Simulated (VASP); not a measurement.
Elastic constants (GPa) of a crystal from LDA (Ceperley-Alder, Perdew-Zunger), VASP's LDA PAW potentials (set 64) (VASP):

|  | xx | yy | zz | yz | xz | xy |
|---|---|---|---|---|---|---|
| xx | 575.1 | 173.7 | 173.7 | 0.0 | 0.0 | 0.0 |
| yy | 173.7 | 575.1 | 173.7 | 0.0 | 0.0 | 0.0 |
| zz | 173.7 | 173.7 | 575.1 | 0.0 | 0.0 | 0.0 |
| yz | 0.0 | 0.0 | 0.0 | 104.2 | 0.0 | 0.0 |
| xz | 0.0 | 0.0 | 0.0 | 0.0 | 104.2 | 0.0 |
| xy | 0.0 | 0.0 | 0.0 | 0.0 | 0.0 | 104.2 |

Finite-difference elastic constants of metals are sensitive to mesh and smearing; shear constants can be off by tens of GPa.

**Question.** Work out the Voigt, Reuss and Hill moduli, Young's modulus and Poisson's ratio.

**Answer.** All eigenvalues are positive (smallest 104.2 GPa), so the crystal is elastically stable (phonons away from Γ and competing phases are not tested by this). K_V = (C11+C22+C33+2(C12+C13+C23))/9 = (1725.3 + 2×521.1)/9 = 307.5 GPa; G_V = (1725.3 − 521.1 + 3×312.6)/15 = 142.8 GPa. From the compliances, K_R = 307.5 GPa and G_R = 129.0 GPa. Hill: K = 307.5 GPa, G = 135.9 GPa, E = 9KG/(3K+G) = 355.4 GPa, ν = (3K−2G)/(2(3K+G)) = 0.307. K/G = 2.26, above Pugh's 1.75; universal anisotropy A^U = 0.535.

**Question.** With a density of 8.01 g/cm³, what are the mean sound speeds?

**Answer.** v_l = √((K+4G/3)/ρ) = 7.81 km/s and v_t = √(G/ρ) = 4.12 km/s. The crystal is Cr (bcc, computed as non-magnetic), cubic.

The crystal is bcc Cr in a two-atom cubic cell. It was relaxed first, which changed the volume by -10 %. The run is not spin-polarised, so the antiferromagnetic order of real Cr is left out.
